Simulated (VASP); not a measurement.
Computed with PBEsol GGA, VASP's PBE PAW potentials (set 64) (plane waves; VASP).

The input files of a VASP run:

File KPOINTS:
```
Automatic mesh
0
Gamma
10 10 10
0 0 0
```

### POSCAR
```
MnSe
5.468580
  0.0000000000   0.5000000000   0.5000000000
  0.5000000000   0.0000000000   0.5000000000
  0.5000000000   0.5000000000   0.0000000000
Mn Se
1 1
Cartesian
  0.0025185000   0.0107085000  -0.0093850000
  0.4974815000   0.4892915000   0.5093850000
```

### INCAR
```
EDIFF=1E-6   # SCF stop (eV)
LREAL=.FALSE.   # projection in real space or not
ISPIN=2   # spin-polarised
ALGO=Normal   # blocked Davidson
GGA=PS   # PBEsol
ENCUT=300
ISIF=2
LASPH=.TRUE.   # aspherical one-centre terms
LORBIT=11   # lm-projected
LMAXMIX=4
NELM=100
ISMEAR=0   # Gaussian
SYSTEM=MnSe
SIGMA=0.2   # width (eV)
LWAVE=.FALSE.
PREC=Accurate
LCHARG=.FALSE.
```

POTCAR, in this order: Mn_pv Se (PBE.64 set). Program: vasp_std. The INCAR's line for the spin-polarised start is left out here.

At this cut-off the stress carries a Pulay error, which pulls relaxed volumes low. The run has a spin-polarised start. Other spin orders were not tried in this run.

Problem. Predict the energy per atom (σ→0), cell moment, pressure, largest force, band gap (on the k-mesh).

Solution. 
The energy per atom (σ→0) comes out as -6.968 eV/atom. The cell moment is 4.74 μB and the band gap (on the k-mesh) comes out as none (metal, semimetal or under 0.01 eV). The pressure is -5.20 GPa and the largest force is 0.318 eV/Å.

OSZICAR:
```
...
DAV:   7    -0.139510100191E+02    0.75344E-01   -0.92349E-01 30854   0.149E+01    0.490E+00
DAV:   8    -0.139517591414E+02   -0.74912E-03   -0.35302E-02 38661   0.168E+00    0.269E+00
DAV:   9    -0.139428501632E+02    0.89090E-02   -0.21561E-02 36433   0.167E+00    0.483E-01
DAV:  10    -0.139444611164E+02   -0.16110E-02   -0.46842E-03 32515   0.797E-01    0.189E-01
DAV:  11    -0.139447042327E+02   -0.24312E-03   -0.62325E-04 35605   0.184E-01    0.650E-02
DAV:  12    -0.139447100038E+02   -0.57711E-05   -0.89876E-05 32648   0.903E-02    0.409E-02
DAV:  13    -0.139447102558E+02   -0.25197E-06   -0.86735E-06 34890   0.375E-02
   1 F= -.13944710E+02 E0= -.13936315E+02  d E =-.167907E-01  mag=     4.7366
```

The structure comes from a computed database's MnSe entry (Fm-3m); how it stands against other phases isn't given here. The cell was not relaxed at this level, atoms are displaced from their ideal sites.
